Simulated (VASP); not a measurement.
A run of VASP 6.6.1 is set up as follows.

File INCAR:

```
PREC     = Accurate       # precision mode
ENCUT    = 520            # plane-wave cutoff, eV
EDIFF    = 1E-6           # SCF threshold, eV
ISMEAR   = -1             # smearing method
SIGMA    = 0.05           # smearing width, eV
LREAL    = F              # projectors in reciprocal space
LASPH    = T              # aspherical terms in the spheres
NELM     = 150            # most SCF steps
ALGO     = Normal         # electronic algorithm
ISIF     = 2              # what is computed and relaxed
LWAVE    = F              # write WAVECAR
LCHARG   = T              # write CHGCAR
ISPIN    = 2              # spin polarisation
MAGMOM   = 1 1 1 1 1 0 0  # initial moments
LORBIT   = 11             # projections on sites
LMAXMIX  = 4              # l up to which the mixer works
GGA      = PE             # functional
IVDW     = 13             # dispersion correction
LELF     = T              # ELF
LVHAR    = T            
LVACPOTAV= T
```

The input KPOINTS:

```
regular mesh
0
Gamma
  12 12 1
```

Contents of POSCAR:

```
Ni5C2
1.0
    2.4920000000      0.0000000000      0.0000000000
   -1.2460000000      2.1581353062      0.0000000000
    0.0000000000      0.0000000000     24.1360000000
Ni C
5 2
Direct
    0.0000000000      0.0000000000      0.2693072589
    0.3333333333      0.6666666667      0.3535797149
    0.6666666667      0.3333333333      0.4378521710
    0.0000000000      0.0000000000      0.5221246271
    0.3333333333      0.6666666667      0.6063970832
    0.3333333333      0.6666666667      0.7306927411
    0.6666666667      0.3333333333      0.7306927411
```

Potentials or basis: VASP PAW PBE potentials, release 64 (Ni, C).

The run is started by

```bash
$ cat potpaw_PBE.64/Ni/POTCAR potpaw_PBE.64/C/POTCAR > POTCAR
$ mpirun -np 1 vasp_std > vasp.out
```

Estimate the band gap on the k mesh.

none (metal or under the smearing width).

Estimate the largest force.

0.256 eV/Å.

What does it give for the site moments?

Ni +0.70, +0.71, +0.68, +0.69; C -0.00, +0.01 μB.

What does it give for the dispersion energy per atom?

-0.325 eV.

Forces on the atoms (eV/Å):
```
Ni   0.000  0.000  0.256
Ni   0.000  0.000 -0.013
Ni   0.000  0.000  0.008
Ni   0.000  0.000  0.009
Ni   0.000  0.000 -0.218
C    0.000  0.000 -0.055
C    0.000  0.000  0.015
```

The PBE+D4 single point behind this (7 atoms in its input) took 6.2 min on one MPI rank of Intel Xeon 6975P-C (Granite Rapids). The host was shared with other jobs.
